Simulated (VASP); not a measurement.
**Metal contacts to WS2**

How strongly do Au, Ag, Al, Pd, Pt, Ir, Rh, Ru, Re and Os bind WS2, and where do they put its Fermi level?

Method: optB86b-vdW, no spin polarisation; plane waves and PAW (W_sv, S), in the first sound run; inputs show where later runs differ, in VASP 6.6.1.

Report form: the programs' logs are mostly left out.

**1. The structure**

The cell holds 3 atoms: 1 W and 2 S. Cell: a = 3.170 Å, b = 3.170 Å, c = 22.000 Å, α = 90.0°, β = 90.0°, γ = 120.0°. Vacuum lies along c.

Structure file:

```xyz
3
Lattice="3.1700 0.0000 0.0000 -1.5850 2.7453 0.0000 0.0000 0.0000 22.0000" Properties=species:S:1:pos:R:3
W     0.0000    1.8302   11.0000
S     1.5850    0.9151    9.4350
S     1.5850    0.9151   12.5650
```

**2. Relax the free sheet, optB86b-vdW**

The sheet sets the in-plane lattice; the metals are strained to it.

Level: optB86b-vdW, no spin polarisation; plane waves and PAW (W_sv, S).

Input file INCAR:

```
SYSTEM = WS2
PREC = Accurate
ENCUT = 330
EDIFF = 1E-06
NELM = 120
ISMEAR = 0
SIGMA = 0.05
LREAL = Auto
ALGO = Normal
GGA = MK
AGGAC = 0
LUSE_VDW = .TRUE.
PARAM1 = 0.1234
PARAM2 = 1
LASPH = .TRUE.
NBANDS = 19
LORBIT = 11
LWAVE = .FALSE.
LCHARG = .FALSE.
KPAR = 16
IBRION = 2
NSW = 40
ISIF = 3
EDIFFG = -0.01
POTIM = 0.4
LATTICE_CONSTRAINTS = .TRUE. .TRUE. .FALSE.
```

Input file POSCAR:

```
WS2
1.0
    3.1700000000      0.0000000000      0.0000000000
   -1.5850000000      2.7453005300      0.0000000000
    0.0000000000      0.0000000000     22.0000000000
W S
1 2
Direct
    0.3333333333      0.6666666667      0.5000000000
    0.6666666667      0.3333333333      0.4288636364
    0.6666666667      0.3333333333      0.5711363636
```

Input file KPOINTS:

```
Automatic mesh
0
Gamma
12 12 1
0 0 0
```

PAW data sets: W_sv and S (PBE family, release 64).

The run is started by

```bash
$ mpirun -np 16 vasp_std
```

It took 4.7 min on 16 MPI ranks of Intel Xeon 6975P-C (Granite Rapids), shared host; peak memory 8.9 GiB.

This run gave:

* energy(sigma→0) of the program: -17.7873 eV
* volume: 190.846 Å³
* ionic steps: 4

**3. Levels of the free sheet, optB86b-vdW**

The free sheet gives its levels against the core potential of W.

Level: optB86b-vdW, no spin polarisation; plane waves and PAW (W_sv, S).

System, named by how it was started: 2H-WS2 monolayer. The cell holds 9 atoms: 3 W and 6 S. Cell: a = 5.482 Å, b = 5.482 Å, c = 22.000 Å, α = 90.0°, β = 90.0°, γ = 120.0°. It derives from WS2 (2H-WS2 monolayer). Vacuum lies along c.

Input file INCAR:

```
SYSTEM = WS2
PREC = Normal
ENCUT = 330
EDIFF = 1E-06
NELM = 120
ISMEAR = 0
SIGMA = 0.05
LREAL = .FALSE.
ALGO = Fast
GGA = MK
AGGAC = 0
LUSE_VDW = .TRUE.
PARAM1 = 0.1234
PARAM2 = 1
LASPH = .TRUE.
NBANDS = 61
LORBIT = 11
LWAVE = .FALSE.
LCHARG = .FALSE.
KPAR = 8
NCORE = 2
IDIPOL = 3
LDIPOL = .TRUE.
DIPOL = 0.5 0.5 0.5
LVHAR = .TRUE.
LVACPOTAV = .TRUE.
NEDOS = 1500
```

Input file POSCAR:

```
WS2
1.0
    4.7474039819      2.7409149669      0.0000000000
   -4.7474039818      2.7409149669      0.0000000000
    0.0000000000      0.0000000000     22.0000000000
W S
3 6
Direct
    0.3333333333      0.3333333334      0.5000000000
    0.6666666667      0.0000000000      0.5000000000
    0.0000000000      0.6666666667      0.5000000000
    0.3333333333      0.0000000000      0.4282453238
    0.6666666667      0.6666666666      0.4282453238
    0.0000000000      0.3333333333      0.4282453238
    0.3333333333      0.0000000000      0.5717546762
    0.6666666667      0.6666666666      0.5717546762
    0.0000000000      0.3333333333      0.5717546762
```

Input file KPOINTS:

```
Automatic mesh
0
Gamma
9 9 1
0 0 0
```

The run is started by

```bash
$ mpirun -np 16 vasp_std
```

It took 81 s on 16 MPI ranks; peak memory 7 GiB; 20 min of CPU time.

Numbers from this step:

* energy(sigma→0) of the program: -53.3590 eV
* highest filled level below the vacuum, upper and lower side: 5.84, 5.84 eV

**4. Relax the metal slab, optB86b-vdW**

One member in full, Re: the two lower layers are held.

Level: optB86b-vdW; plane waves and PAW (Re).

System, named by how it was started: Re slab. The cell holds 16 atoms: 16 Re. Its edges and angles: a = 5.482 Å, b = 5.482 Å, c = 29.579 Å, α = 90.0°, β = 90.0°, γ = 120.0°. It derives from Re. Vacuum lies along c.

Input file INCAR:

```
SYSTEM = Re
PREC = Normal
ENCUT = 330
EDIFF = 1E-05
NELM = 120
ISMEAR = 1
SIGMA = 0.1
LREAL = Auto
ALGO = Fast
GGA = MK
AGGAC = 0
LUSE_VDW = .TRUE.
PARAM1 = 0.1234
PARAM2 = 1
LASPH = .TRUE.
NBANDS = 72
LORBIT = 11
LWAVE = .FALSE.
LCHARG = .FALSE.
KPAR = 4
IBRION = 2
NSW = 30
ISIF = 2
EDIFFG = -0.03
POTIM = 0.4
MAXMIX = 40
IDIPOL = 3
LDIPOL = .TRUE.
DIPOL = 0.5 0.5 0.384
```

Input file POSCAR:

```
Re
1.0
    4.7474039820      2.7409149670      0.0000000000
   -4.7474039820      2.7409149670      0.0000000000
    0.0000000000      0.0000000000     29.5792571320
Re
16
Selective dynamics
Direct
    0.0000000000      0.0000000000      0.2704598010  F F F
    0.0000000000      0.5000000000      0.2704598010  F F F
    0.5000000000      0.0000000000      0.2704598010  F F F
    0.5000000000      0.5000000000      0.2704598010  F F F
    0.1666666670      0.3333333330      0.3462116630  F F F
    0.1666666670      0.8333333330      0.3462116630  F F F
    0.6666666670      0.3333333330      0.3462116630  F F F
    0.6666666670      0.8333333330      0.3462116630  F F F
    0.0000000000      0.0000000000      0.4219635240  T T T
    0.0000000000      0.5000000000      0.4219635240  T T T
    0.5000000000      0.0000000000      0.4219635240  T T T
    0.5000000000      0.5000000000      0.4219635240  T T T
    0.1666666670      0.3333333330      0.4977153860  T T T
    0.1666666670      0.8333333330      0.4977153860  T T T
    0.6666666670      0.3333333330      0.4977153860  T T T
    0.6666666670      0.8333333330      0.4977153860  T T T
```

Input file KPOINTS:

```
Automatic mesh
0
Gamma
6 6 1
0 0 0
```

PAW data sets: Re (PBE family, release 64).

The run is started by

```bash
$ mpirun -np 4 vasp_std
```

It took 22 min on 4 MPI ranks; peak memory 3.1 GiB; 88 min of CPU time.

This run gave:

```
energy(sigma→0) of the program : -153.4508 eV
ionic steps                    : 4
```

**5. Work function of the metal, optB86b-vdW**

Level: optB86b-vdW; plane waves and PAW (Re).

Changes to INCAR since step 4:

```diff
@@ -3,3 +3,3 @@
 ENCUT = 330
-EDIFF = 1E-05
+EDIFF = 1E-06
 NELM = 120
@@ -20,8 +20,2 @@
 KPAR = 4
-IBRION = 2
-NSW = 30
-ISIF = 2
-EDIFFG = -0.03
-POTIM = 0.4
-MAXMIX = 40
 IDIPOL = 3
@@ -29 +23,4 @@
 DIPOL = 0.5 0.5 0.384
+LVHAR = .TRUE.
+LVACPOTAV = .TRUE.
+NEDOS = 1500
```

Input file POSCAR:

```
Re
1.0
    4.7474039820      2.7409149670      0.0000000000
   -4.7474039820      2.7409149670      0.0000000000
    0.0000000000      0.0000000000     29.5792571320
Re
16
Selective dynamics
Direct
    0.0000000000      0.0000000000      0.2704598010  F F F
    0.0000000000      0.5000000000      0.2704598010  F F F
    0.5000000000      0.0000000000      0.2704598010  F F F
    0.5000000000      0.5000000000      0.2704598010  F F F
    0.1666666670      0.3333333330      0.3462116630  F F F
    0.1666666670      0.8333333330      0.3462116630  F F F
    0.6666666670      0.3333333330      0.3462116630  F F F
    0.6666666670      0.8333333330      0.3462116630  F F F
    0.0000000000      0.0000000000      0.4245548512  T T T
    0.0000000000      0.5000000000      0.4245548512  T T T
    0.5000000000      0.0000000000      0.4245548512  T T T
    0.5000000000      0.5000000000      0.4245548512  T T T
    0.1666666670      0.3333333330      0.4957394259  T T T
    0.1666666670      0.8333333330      0.4957394259  T T T
    0.6666666670      0.3333333330      0.4957394259  T T T
    0.6666666670      0.8333333330      0.4957394259  T T T
```

Input file KPOINTS:

```
Automatic mesh
0
Gamma
9 9 1
0 0 0
```

The run is started by

```bash
$ mpirun -np 4 vasp_std
```

It took 8.4 min on 4 MPI ranks; peak memory 3.3 GiB; 33 min of CPU time.

Read from the output:

```
energy(sigma→0) of the program      : -153.4686 eV
work function, upper and lower side : 5.25, 5.37 eV
```

VASP warns that it found no field-free region by its own threshold; the planar potential, read 60 % of the way from the top atom to the cell's edge, stands at 5.25 eV above the Fermi level.

**6. Relax the contact, optB86b-vdW**

The sheet is set on the slab and relaxes with the two upper layers.

This step took 2 runs, an earlier one stopped by its limit of time or steps; the last is shown.

The last run ended short of its force threshold; its geometry was taken on because the forces on the free atoms were under 0.12 eV/Å.

Level: optB86b-vdW, no spin polarisation; plane waves and PAW (Re, W_sv, S).

System, named by how it was started: Re16W3S6 (WS2 on Re). The cell holds 25 atoms: 16 Re, 3 W and 6 S. Cell: a = 5.482 Å, b = 5.482 Å, c = 29.579 Å, α = 90.0°, β = 90.0°, γ = 120.0°. It derives from WS2. WS2 on 4 layers of Re, the metal strained to the sheet. Vacuum lies along c.

Input file INCAR:

```
SYSTEM = Re16W3S6
PREC = Normal
ENCUT = 330
EDIFF = 1E-05
NELM = 120
ISMEAR = 1
SIGMA = 0.1
LREAL = Auto
ALGO = Fast
GGA = MK
AGGAC = 0
LUSE_VDW = .TRUE.
PARAM1 = 0.1234
PARAM2 = 1
LASPH = .TRUE.
NBANDS = 112
LORBIT = 11
LWAVE = .FALSE.
LCHARG = .FALSE.
KPAR = 4
IBRION = 2
NSW = 50
ISIF = 2
EDIFFG = -0.03
POTIM = 0.5
MAXMIX = 40
IDIPOL = 3
LDIPOL = .TRUE.
DIPOL = 0.5 0.5 0.476
```

Input file POSCAR:

```
Re16W3S6
1.0
    4.7474039820      2.7409149670      0.0000000000
   -4.7474039820      2.7409149670      0.0000000000
    0.0000000000      0.0000000000     29.5792571320
Re W S
16 3 6
Selective dynamics
Direct
    0.0000000000      0.0000000000      0.2704598010  F F F
    0.0000000000      0.5000000000      0.2704598010  F F F
    0.5000000000      0.0000000000      0.2704598010  F F F
    0.5000000000      0.5000000000      0.2704598010  F F F
    0.1666666670      0.3333333330      0.3462116630  F F F
    0.1666666670      0.8333333330      0.3462116630  F F F
    0.6666666670      0.3333333330      0.3462116630  F F F
    0.6666666670      0.8333333330      0.3462116630  F F F
[... 13 atom lines left out ...]
    0.0056976287      0.3330960147      0.5822155380  T T T
    0.3325294540      0.9989261854      0.6902358340  T T T
    0.6663967315      0.6674705460      0.6902358340  T T T
    0.0010738146      0.3336032685      0.6902358340  T T T
```

Input file KPOINTS:

```
Automatic mesh
0
Gamma
6 6 1
0 0 0
```

PAW data sets: Re, W_sv and S (PBE family, release 64).

The run is started by

```bash
$ mpirun -np 4 vasp_std
```

It took 67 min on 4 MPI ranks; peak memory 3.5 GiB.

This run gave:

```
ionic steps : 19
```

**7. Levels of the contact, optB86b-vdW**

The shift of the core potential in the sheet carries its free levels over.

Level: optB86b-vdW, no spin polarisation; plane waves and PAW (Re, W_sv, S).

Input file INCAR:

```
SYSTEM = Re16W3S6
PREC = Normal
ENCUT = 330
EDIFF = 1E-06
NELM = 120
ISMEAR = 1
SIGMA = 0.1
LREAL = .FALSE.
ALGO = Fast
GGA = MK
AGGAC = 0
LUSE_VDW = .TRUE.
PARAM1 = 0.1234
PARAM2 = 1
LASPH = .TRUE.
NBANDS = 112
LORBIT = 11
LWAVE = .FALSE.
LCHARG = .TRUE.
KPAR = 4
IDIPOL = 3
LDIPOL = .TRUE.
DIPOL = 0.5 0.5 0.474
LVHAR = .TRUE.
LVACPOTAV = .TRUE.
NEDOS = 1500
```

Input file POSCAR:

```
Re16W3S6
1.0
    4.7474039820      2.7409149670      0.0000000000
   -4.7474039820      2.7409149670      0.0000000000
    0.0000000000      0.0000000000     29.5792571320
Re W S
16 3 6
Selective dynamics
Direct
    0.0000000000      0.0000000000      0.2704598010  F F F
    0.0000000000      0.5000000000      0.2704598010  F F F
    0.5000000000      0.0000000000      0.2704598010  F F F
    0.5000000000      0.5000000000      0.2704598010  F F F
    0.1666666670      0.3333333330      0.3462116630  F F F
    0.1666666670      0.8333333330      0.3462116630  F F F
    0.6666666670      0.3333333330      0.3462116630  F F F
    0.6666666670      0.8333333330      0.3462116630  F F F
[... 13 atom lines left out ...]
    0.0054259879      0.3330542631      0.5799106897  T T T
    0.3324448921      0.9989092620      0.6875203588  T T T
    0.6664643700      0.6675551079      0.6875203588  T T T
    0.0010907380      0.3335356300      0.6875203588  T T T
```

Input file KPOINTS:

```
Automatic mesh
0
Gamma
9 9 1
0 0 0
```

The run is started by

```bash
$ mpirun -np 4 vasp_std
```

Elapsed: 20 min, on 4 MPI ranks; peak memory 4.1 GiB.

Numbers from this step:

```
energy(sigma→0) of the program      : -208.6268 eV
work function, upper and lower side : 4.55, 5.34 eV
```

VASP warns that it found no field-free region by its own threshold; the planar potential, read 60 % of the way from the top atom to the cell's edge, stands at 4.56 eV above the Fermi level.

**8. Free sheet on the mesh of the contact, optB86b-vdW**

The binding energy needs the sheet at the mesh and smearing of the contact.

Level: optB86b-vdW, no spin polarisation; plane waves and PAW (W_sv, S).

System, named by how it was started: 2H-WS2 monolayer. The cell holds 9 atoms: 3 W and 6 S. Cell: a = 5.482 Å, b = 5.482 Å, c = 22.000 Å, α = 90.0°, β = 90.0°, γ = 120.0°. It derives from WS2 (2H-WS2 monolayer). Vacuum lies along c.

Input file INCAR:

```
SYSTEM = WS2
PREC = Normal
ENCUT = 330
EDIFF = 1E-05
NELM = 120
ISMEAR = 1
SIGMA = 0.1
LREAL = Auto
ALGO = Fast
GGA = MK
AGGAC = 0
LUSE_VDW = .TRUE.
PARAM1 = 0.1234
PARAM2 = 1
LASPH = .TRUE.
NBANDS = 48
LMAXMIX = 4
LORBIT = 11
LWAVE = .FALSE.
LCHARG = .FALSE.
KPAR = 4
IDIPOL = 3
LDIPOL = .TRUE.
DIPOL = 0.5 0.5 0.5
```

Input file POSCAR:

```
WS2
1.0
    4.7474039819      2.7409149669      0.0000000000
   -4.7474039818      2.7409149669      0.0000000000
    0.0000000000      0.0000000000     22.0000000000
W S
3 6
Direct
    0.3333333333      0.3333333334      0.5000000000
    0.6666666667      0.0000000000      0.5000000000
    0.0000000000      0.6666666667      0.5000000000
    0.3333333333      0.0000000000      0.4282453238
    0.6666666667      0.6666666666      0.4282453238
    0.0000000000      0.3333333333      0.4282453238
    0.3333333333      0.0000000000      0.5717546762
    0.6666666667      0.6666666666      0.5717546762
    0.0000000000      0.3333333333      0.5717546762
```

Input file KPOINTS:

```
Automatic mesh
0
Gamma
6 6 1
0 0 0
```

Potentials, in the order of the species: W_sv and S (PBE family, release 64).

The run is started by

```bash
$ mpirun -np 4 vasp_std
```

It took 1.8 min on 4 MPI ranks; peak memory 2.2 GiB.

This run gave:

| Item | Value |
| --- | --- |
| energy(sigma→0) of the program | -53.3611 eV |

**9. The table**

The other members went through these steps as far as the tables show, with one cutoff, energies on the coarser mesh and levels on the finer; 52 runs are not shown, of which 8 ended short or failed. The session took 79 core hours (wall time by ranks) on a shared machine.

The sheet's edges are those of the free sheet, carried over by the core potential of W. Gap of the free sheet: 1.91 eV. Metals are cut along their close-packed face. Distance: mean height of the sheet's lower layer over the top metal layer; binding: contact less relaxed slab and free sheet, by cell area. Atoms of the sheet's lower layer that start on top of a surface metal atom: Au 0 of 3, Ag 0 of 3, Al 0 of 3, Pd 0 of 3, Pt 0 of 3, Ir 0 of 3, Rh 0 of 3, Ru 0 of 3, Re 0 of 3, Os 0 of 3.

```csv
metal,strain against the database cell (%),distance (Å),binding energy (meV/Å²),work function of the metal (eV),work function with the sheet (eV),Fermi level above the sheet's valence top or Dirac point (eV),sheet's conduction bottom or Dirac point above the Fermi level (eV)
Au,-5.02,2.98,-31.35,5.68,5.05,0.82,1.09
Ag,-5.27,2.81,-33.72,4.99,4.57,1.31,0.60
Al,-4.29,3.01,-27.34,4.15,4.54,1.34,0.57
Pd,-0.35,2.33,-67.80,5.54,4.98,0.87,1.04
Pt,-1.07,2.63,-47.48,5.92,5.02,0.85,1.06
Ir,0.93,2.42,-55.66,5.71,4.83,1.04,0.86
Rh,2.05,2.25,-79.18,5.33,4.84,?,?
Ru,1.58,2.30,-81.90,5.23,4.67,1.18,0.73
Re,-0.71,2.48,-71.25,5.25,4.55,1.31,0.60
Os,-0.08,2.40,-61.87,5.59,4.74,1.13,0.78
```

**10. Against the metal's work function**

Fitting a straight line to the 9 known rows (W: work function of the strained metal in eV) gives Fermi level above the valence top or Dirac point = − 0.3074 W + 2.736 in eV; the residuals are 0.12 eV r.m.s.

For the withheld row, W = 5.326, the fit gives 1.098 eV.

**11. Prediction against calculation**

The calculation gives 1.011 eV, so the prediction is 0.087 eV too high, within twice the residual of the fit.

**12. Summary of results**

| Item | Value |
| --- | --- |
| fall of the level per eV of work function | 0.31 |
| error for Rh | 0.087 eV |
| strongest binding | Ru, -82 meV/Å² at 2.30 Å |
| weakest binding | Al, -27 meV/Å² at 3.01 Å |

**Reading.** A slope of 1 is the Schottky-Mott limit and 0 full pinning; the fit gives 0.31. Begun but not finished: Zn. A second line-up, by the vacuum level above the sheet, differs from the one by core potentials by up to 0.04 eV, and meshes were not tested, so closer ranks of barriers, and of binding within a few meV/Å², are ties. The lowest electron barrier is at Al (0.57 eV). Barriers rest on a semilocal gap, which is too small for a free sheet. Spin-orbit coupling, which splits and raises the valence top of this sheet, is left out. On Pd, Ir, Rh, Ru, Re and Os the sheet sits closer than 2.55 Å; there its bands mix with the metal's, and levels carried over from the free sheet are a guide only. The distances that sort contacts in this text are picked. One registry and four metal layers were run for each, strained as the table shows; another registry can bind at another distance.

[Lines on the potential files, build, host, timing and source positions are cut from VASP's logs without a mark.]

[Logs are printed without paths, hosts, clocks, repeated set-up lines and the standing remarks that a program may print on its own settings, such as how far it seeks lower states.]

[Hosts, paths, dates, database ids (printed as entryN), source tags and the programs' standing remarks are cut or masked in the printed files.]

[In band tables of VASP the shares of atoms and orbitals are scaled to a sum of 1 inside the atoms' spheres.]
